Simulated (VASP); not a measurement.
Runs of VASP 6.6.1 on Sc3TlHg. All rows change the cell; the cell of one of them follows. Symmetry: Pm-3m, No. 221, cubic system. The conventional cell has a = 4.583 Å, b = 4.583 Å, c = 4.583 Å, α = 90.00°, β = 90.00°, γ = 90.00°. Sc (site symmetry 4/mmm) is surrounded by 2 Tl at 2.29 Å. Tl (site symmetry m-3m) has 6 Sc at 2.29 Å as nearest neighbours. Hg (site symmetry m-3m) is surrounded by 12 Sc at 3.24 Å. The cell was built by a generator and needn't be a form met in nature.

```tsv
task	cell	k mesh	cutoff (eV)	gap on the mesh (eV)	pressure (GPa)	relaxed volume (Å³/atom)
single point	species swapped into the RbAgF3 type (Pm-3m, No. 221)	4 × 4 × 4	520	none	55.2	-
single point	species swapped into the RbAgF3 type (Pm-3m, No. 221)	8 × 8 × 8	520	none	0.0	-
relaxation of cell and atoms	relaxed from: species swapped into the RbAgF3 type (Pm-3m, No. 221)	8 × 8 × 8	600	none	0.0	(a)
relaxation of cell and atoms	relaxed from: species swapped into the RbAgF3 type (Pm-3m, No. 221)	4 × 4 × 4	600	none	-0.1	31.06
```

Alike in all rows: level PBE; potentials or basis VASP PAW PBE potentials, release 64 (Sc_sv, Tl_d, Hg); no spin polarisation; smearing gaussian 0.1 eV.

Task: Estimate the missing entries.

Result: (a) 31.00.

Caveats: the pressure on the cell as given is tens of GPa (some runs); the volume moved by over 15 % at a fixed basis, so the end points are rough (some runs).

A k mesh can miss the band edges, and the runs leave out spin-orbit coupling on Hg, Tl.

A gap of «none» marks a metal or a gap under the smearing width.

Wall times with 5 atoms in the input: PBE single point (2 runs), 42 s to 6 min each; PBE cell relaxation (2 runs), 2.5 to 17 min each. They ran on one MPI rank of Intel Xeon 6975P-C (Granite Rapids) or Intel Xeon Platinum 8488C (Sapphire Rapids). Launch command: `mpirun -np 1 vasp_std > vasp.out`. This isn't a like-for-like benchmark. The hosts were shared with other jobs, which can slow a run.
